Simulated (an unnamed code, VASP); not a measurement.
# Cross-check of InBiH2 (honeycomb InBi sheet capped with H on both sides) between VASP and the unnamed code

One calculation is typed for both programs; each brings its own data sets. How far apart do they land? Of the first pair: The structure shown is the end of the unnamed-code relaxation below.

Program: the unnamed code. Level of theory: plane waves, with VASP 6.6.1 beside it; PBE. Results are calculated unless marked as measured.

## 1. The structure

The cell holds 4 atoms: 1 In, 1 Bi and 2 H. Cell: a = 4.901 Å, b = 4.901 Å, c = 17.120 Å, α = 90.0°, β = 90.0°, γ = 120.0°. As first built, before any earlier steps moved the atoms or strained the cell (in the runner's words): own sheet built from covalent radii; start for a relaxation. Vacuum lies along c.

## 2. The unnamed code: relaxation, PBE

The unnamed code runs on its default PAW (the set named soft_2) files.

This run makes the geometry at which the two programs are then compared.

input.yaml reads:

```yaml
crystal:
  lattice:
    - [4.9135262771, 0.0, 0.0]
    - [-2.4567631386, 4.2552385782, 0.0]
    - [0.0, 0.0, 17.12]
  atoms:
    - { symbol: In, position: [0.3333333333, 0.6666666667, 0.5250360957] }
    - { symbol: Bi, position: [0.6666666667, 0.3333333333, 0.4762102314] }
    - { symbol: H, position: [0.3333333333, 0.6666666667, 0.627279874] }
    - { symbol: H, position: [0.6666666667, 0.3333333333, 0.3714737888] }
kpoints:
  mp_grid: { grid: [6, 6, 1] }
scf:
  occupations: { method: fermi_dirac, width: 0.05 }
  max_iter: 100
hamiltonian:
  xc: pbe
relax:
  adjacent_minimum: "off"
  f_tol: 0.01
  max_steps: 60
  cell: { fix: [c, alpha, beta] }
```

On the command line:

```
$ dft run input.yaml --threads 4 --pin off --max-ram 10240MiB --backend cpu --events-out ev --progress --plain --runs-dir out
```

Numbers of over 12 decimals in the logs are rounded to 6 here.

The log of the run:

```text
Engine: dft, x86_64-unknown-linux-gnu
Pseudopotentials: kind: paw
Pseudopotential: In, paw, valence charge 13, recommended cutoff 420 eV (normal), In.paw
Pseudopotential: Bi, paw, valence charge 15, recommended cutoff 420 eV (normal), Bi.paw
Pseudopotential: H, paw, valence charge 1, recommended cutoff 420 eV (normal), H.paw
Functional definition: PBE
  parameter kappa = 0.804
  parameter beta = 0.066725
  exchange = pbe_x(kappa = kappa, mu = beta*pi^2/3)
  correlation = pbe_c(beta = beta)
Crystal: 4 atoms, lattice volume = 357.949 Å³
Basis set: ecut = 420 eV, 6999 PW (Γ), exchange–correlation on 72×72×240 points (8 copies of the dense FFT grid, shifted against one another)
Bands: 19, of which v1, the nominal top of the filled ones, is band 15 counted from 1 (14 counted from 0)
Symmetry: 6 space group operations
Space group: P3m1 (ITA 156), of the structure as read, at distance tolerance 7.1e-5 Å
k-points: 7 of 36 (time reversal used)
Non-local potential: In, projectors of the file, l = 0: 2, l = 1: 2, l = 2: 2, l = 3: 2
Non-local potential: Bi, projectors of the file, l = 0: 2, l = 1: 2, l = 2: 2, l = 3: 2
Non-local potential: H, projectors of the file, l = 0: 2, l = 1: 1
PAW form: soft (Blöchl's): semilocal exchange-correlation on the pseudo side does not see the compensation charge
PAW one-centre angular grid: In, 590 points (default); XC on 64 Gauss nodes
PAW one-centre angular grid: Bi, 590 points (default); XC on 64 Gauss nodes
PAW one-centre angular grid: H, 110 points (default); XC on 64 Gauss nodes
Initial density: superposition of atomic densities (neutral atoms: chi_scale 0, normalization atom), corrected by the library's trained network
Initial wavefunctions: pseudopotential atomic-orbital guess
Functional: x = pbe(κ = 0.804, μ = 0.219515), c = pbe(β = 0.066725)
SCF iter   1: F=—  HF=-18024.936015 eV  |F-HF|=—  |Δ(HF+E_count)|=         —  Δρ=1.20e-3  dr2=1.94e-2  ethr=1.77e-3  ⟨swp⟩=7.3  Hψ=771  notcnv=0
preconditioner: auto → Resta (q_TF=auto, 1.805 Å⁻¹)  ε∞=1.5  [insulator: Δε(μ)=0.261 eV  Ē_g=12.855 eV  σ=0.050 eV  W_gap=0.86  n_scr=38 (ndim 8)  ℏωp=8.8 eV  f_vac=0.688  D(μ)=0.20/eV (n_scr^D=0)  ε∞_Penn≈1.5  vacuum switching on, ρ_ref=1.2e-2 e/Å³]
SCF iter   2: F=—  HF=-18024.933812 eV  |F-HF|=—  |Δ(HF+E_count)|=   2.20e-3  Δρ=5.21e-4  dr2=2.57e-3  ethr=6.47e-5  ⟨swp⟩=2.7  Hψ=293  notcnv=0
SCF iter   3: F=—  HF=-18024.934618 eV  |F-HF|=—  |Δ(HF+E_count)|=   8.06e-4  Δρ=2.23e-4  dr2=5.98e-4  ethr=8.56e-6  ⟨swp⟩=2.1  Hψ=190  notcnv=0
SCF iter   4: F=—  HF=-18024.934727 eV  |F-HF|=—  |Δ(HF+E_count)|=   1.09e-4  Δρ=1.18e-4  dr2=1.85e-4  ethr=1.99e-6  ⟨swp⟩=3.0  Hψ=243  notcnv=0
SCF iter   5: F=—  HF=-18024.934724 eV  |F-HF|=—  |Δ(HF+E_count)|=   2.43e-6  Δρ=3.26e-5  dr2=5.85e-6  ethr=6.16e-7  ⟨swp⟩=2.1  Hψ=167  notcnv=0
SCF iter   6: F=—  HF=-18024.934705 eV  |F-HF|=—  |Δ(HF+E_count)|=   1.94e-5  Δρ=1.02e-5  dr2=3.85e-7  ethr=1.95e-8  ⟨swp⟩=2.0  Hψ=168  notcnv=0
SCF iter   7: F=-18024.934705 eV  HF=-18024.934705 eV  |F-HF|=3.47e-8  |Δ(HF+E_count)|=   5.74e-7  Δρ=1.88e-6  dr2=1.33e-8  ethr=3.33e-10  ⟨swp⟩=5.0  Hψ=533  notcnv=0
SCF 1 converged in 7 iterations: F = -18024.934705 eV  dr2 = 1.33e-8
  greatest PAW one-centre occupation: 0.987 electrons in one spin orbital (limit 2), on the Bi atom at site 1 (counted from 0), in its partial waves of l = 2
relax step   1: F+E_penalty+E_count = -18024.93470536 eV  Δ(F+E_penalty+E_count) = +0.000e0 eV  max|allowed force component| = 1.683e-2 eV/Å  Δτ_max = 0.0000 Å  P = -0.039 GPa  Ω = 357.949 Å³  fix = [c, alpha, beta]  reactions: c +0.018 GPa  (7 SCF iters, dr2 threshold 1.00e-7 eV, accepted)
[...]
relax step   2: F+E_penalty+E_count = -18024.93269761 eV  Δ(F+E_penalty+E_count) = +2.008e-3 eV  max|allowed force component| = 1.221e-1 eV/Å  Δτ_max = 0.0311 Å  P = -0.093 GPa  Ω = 355.637 Å³  energy of the carried Pulay correction = +2.325e-4 eV  fix = [c, alpha, beta]  (7 SCF iters, dr2 threshold 1.77e-8 eV, rejected (line search))
[...]
relax step   3: F+E_penalty+E_count = -18024.93557500 eV  Δ(F+E_penalty+E_count) = -8.696e-4 eV  max|allowed force component| = 8.145e-3 eV/Å  Δτ_max = 0.0085 Å  P = -0.031 GPa  Ω = 356.157 Å³  energy of the carried Pulay correction = +1.801e-4 eV  fix = [c, alpha, beta]  reactions: c -0.007 GPa  (9 SCF iters, accepted)
[...]
relax step   4: F+E_penalty+E_count = -18024.93540364 eV  Δ(F+E_penalty+E_count) = +1.714e-4 eV  max|allowed force component| = 8.172e-3 eV/Å  Δτ_max = 0.0000 Å  P = -0.031 GPa  Ω = 356.157 Å³  fix = [c, alpha, beta]  reactions: c -0.008 GPa  stress off target by 4.21e-2 GPa on what of the cell is left free  SCF on the basis re-selected at this cell (its energy is not comparable with the rows above)  (5 SCF iters)
basis re-selected at this cell: Δ(F+E_penalty+E_count) = +1.714e-4 eV, ΔP = -0.000 GPa vs the last step (what re-selecting the basis moved, of the pressure what is left beyond the Pulay correction that the steps carried, after the strain that the cell walked since its last selection, with what the two solves' SCF thresholds leave and, on support functions, any second-order correction that the steps lacked; it is no m [...]
SCF converged after 5 iterations
Free energy (F): -18024.935404 eV
Harris-Foulkes:  -18024.935404 eV  (|F-HF|=3.27e-11)
Internal energy: -18024.933174 eV  (E = F + TS)
E sigma→0 (E₀):  -18024.934289 eV
Entropy (-TS):   -0.002230 eV (-0.557 meV/atom)
Fermi energy:    -2.412077 eV
--- Per-component energies (eV) ---
  E_band       = -477.316673
  E_kinetic    = 570.147227
  E_local      = -10825.855554  (includes V_loc(G=0)·N_el)
  E_nonlocal   = 928.270436
  E_hartree    = 4852.293593
  E_xc         = -381.536053
  E_vxc        = -262.863338  (∫ρ·V_xc dr)
  E_paw        = -14819.985022  (= ΣΔE_a)
  E_vpaw       = -591.600072  (= ΣTr[D̂ρ^β])
  E_aug_tail   = -0.002610  (compensation charges beyond the density's cutoff)
  E_ewald      = 1651.734809
  E_smearing   = -0.002230  (= −TS)
  E_closure    = -0.000000  (closes the sum)
  Σ components = -18024.935404   (vs F -18024.935404, Δ=0.00e0)
--- Forces (eV/Å), atoms counted from 1 ---
  atom   1  In     0.00000000     0.00000000    -0.00562424
  atom   2  Bi     0.00000000     0.00000000     0.00817183
  atom   3  H     -0.00000000     0.00000000    -0.00363448
  atom   4  H      0.00000000    -0.00000000     0.00108655
  max |Σ_I F_I| component: 3.39e-7 eV/Å
--- Stress (GPa, compression-positive) ---
       -0.042149       0.000000       0.000000
       -0.000000      -0.042149      -0.000000
        0.000000      -0.000000      -0.008057
  P = ⅓ Tr σ = -0.0308 GPa (-0.308 kbar)
--- Relaxed structure (3 steps of the walk, 2 accepted, 1 SCFs on fresh bases) ---
  F+E_penalty+E_count = -18024.93540364 eV   max|allowed force component| = 8.172e-3 eV/Å   (the final SCF, on the basis selected at the relaxed cell)
  cell:  # Å, volume = 356.1567 Å³
    - [4.901211, 2.8795268415555318e-11, 0]
    - [-2.450605, 4.244573, 0]
    - [0, 0, 17.12]
  atoms:
    - { symbol: In, position: [0.333333, 0.666667, 0.525490] }
    - { symbol: Bi, position: [0.666667, 0.333333, 0.475728] }
    - { symbol: H, position: [0.333333, 0.666667, 0.627776] }
    - { symbol: H, position: [0.666667, 0.333333, 0.371006] }
```

Elapsed: 3.6 s, on 4 threads of Intel Xeon Platinum 8488C (Sapphire Rapids), shared host; peak memory 0.74 GiB.

## 3. VASP: single point, PBE, cell relaxed in part, pair 1

The same cell, functional, mesh and smearing now go to VASP, with its own data sets.

Lines of VASP's logs that name or quote its potential files are left out.

INCAR reads:

```
PREC = Accurate
ENCUT = 520
EDIFF = 1E-7
ISMEAR = -1
SIGMA = 0.05
LREAL = F
LASPH = T
NELM = 100
ALGO = Normal
ISIF = 2
LWAVE = F
LCHARG = F
GGA = PE
NBANDS = 23
```

POSCAR reads:

```
InBiH2
1.0
    4.9012107559      0.0000000000      0.0000000000
   -2.4506053780      4.2445730239      0.0000000000
    0.0000000000      0.0000000000     17.1200000000
In Bi H
1 1 2
Direct
    0.3333333333      0.6666666667      0.5254901230
    0.6666666667      0.3333333333      0.4757278919
    0.3333333333      0.6666666667      0.6277760084
    0.6666666667      0.3333333333      0.3710059666
```

KPOINTS reads:

```
Automatic mesh
0
Gamma
  6 6 1
```

PAW data sets: In_d, Bi_d and H (PBE family, release 64).

On the command line:

```
$ mpirun -np 1 vasp_std > vasp.out
```

The log of the run:

```text
[banner, memory and clock lines left out]
POSCAR found type information on POSCAR InBiH
 POSCAR found :  3 types and       4 ions
 LDA part: xc-table for (Slater+PW92), standard interpolation
 POSCAR, INCAR and KPOINTS ok, starting setup
 FFT: planning ... GRIDC
 FFT: planning ... GRID_SOFT
 FFT: planning ... GRID
 WAVECAR not read
 entering main loop
N       E                     dE             d eps       ncg     rms          rms(c)
DAV:   1     0.230345842696E+03    0.23035E+03   -0.12878E+04   354   0.101E+03
DAV:   2     0.689390409641E+01   -0.22345E+03   -0.21847E+03   371   0.278E+02
DAV:   3    -0.119950342657E+02   -0.18889E+02   -0.18819E+02   415   0.110E+02
DAV:   4    -0.126246867934E+02   -0.62965E+00   -0.62937E+00   388   0.236E+01
DAV:   5    -0.126577080582E+02   -0.33021E-01   -0.33021E-01   526   0.441E+00    0.547E+00
DAV:   6    -0.121171880749E+02    0.54052E+00   -0.48949E-01   427   0.605E+00    0.268E+00
DAV:   7    -0.120071514935E+02    0.11004E+00   -0.70590E-01   403   0.413E+00    0.715E-01
DAV:   8    -0.120101306912E+02   -0.29792E-02   -0.89783E-02   357   0.172E+00    0.500E-01
DAV:   9    -0.120105064983E+02   -0.37581E-03   -0.65052E-03   509   0.391E-01    0.426E-01
DAV:  10    -0.120109256480E+02   -0.41915E-03   -0.23373E-03   410   0.319E-01    0.125E-01
DAV:  11    -0.120104562966E+02    0.46935E-03   -0.12829E-03   446   0.265E-01    0.869E-02
DAV:  12    -0.120104848981E+02   -0.28601E-04   -0.40036E-04   373   0.884E-02    0.515E-02
DAV:  13    -0.120105096975E+02   -0.24799E-04   -0.99863E-05   405   0.561E-02    0.659E-02
DAV:  14    -0.120105532766E+02   -0.43579E-04   -0.26623E-05   350   0.382E-02    0.291E-02
[...]
DAV:  18    -0.120107767082E+02   -0.28711E-04   -0.11334E-06   301   0.524E-03    0.124E-03
DAV:  19    -0.120107985430E+02   -0.21835E-04   -0.70845E-07   301   0.302E-03    0.104E-03
DAV:  20    -0.120108070460E+02   -0.85030E-05   -0.19588E-07   280   0.169E-03    0.138E-03
DAV:  21    -0.120108107353E+02   -0.36893E-05   -0.96408E-08   294   0.134E-03    0.321E-04
DAV:  22    -0.120108120708E+02   -0.13355E-05   -0.34116E-08   301   0.617E-04    0.505E-04
DAV:  23    -0.120108124866E+02   -0.41583E-06   -0.73999E-09   307   0.364E-04    0.921E-05
DAV:  24    -0.120108126600E+02   -0.17334E-06   -0.35915E-09   277   0.207E-04    0.264E-04
DAV:  25    -0.120108127331E+02   -0.73143E-07   -0.25335E-09   276   0.204E-04
   1 F= -.12010813E+02 E0= -.12009647E+02  d E =-.233197E-02
```

[end of part 1 of 2]

[Lines on the potential files, build, host, timing and source positions are cut from VASP's logs without a mark.]

[Logs are printed without paths, hosts, clocks, repeated set-up lines and the standing remarks that a program may print on its own settings, such as how far it seeks lower states.]

[Hosts, paths, dates, database ids (printed as entryN), source tags and the programs' standing remarks are cut or masked in the printed files.]

[VASP runs that did not converge can be left out without a line of their own.]
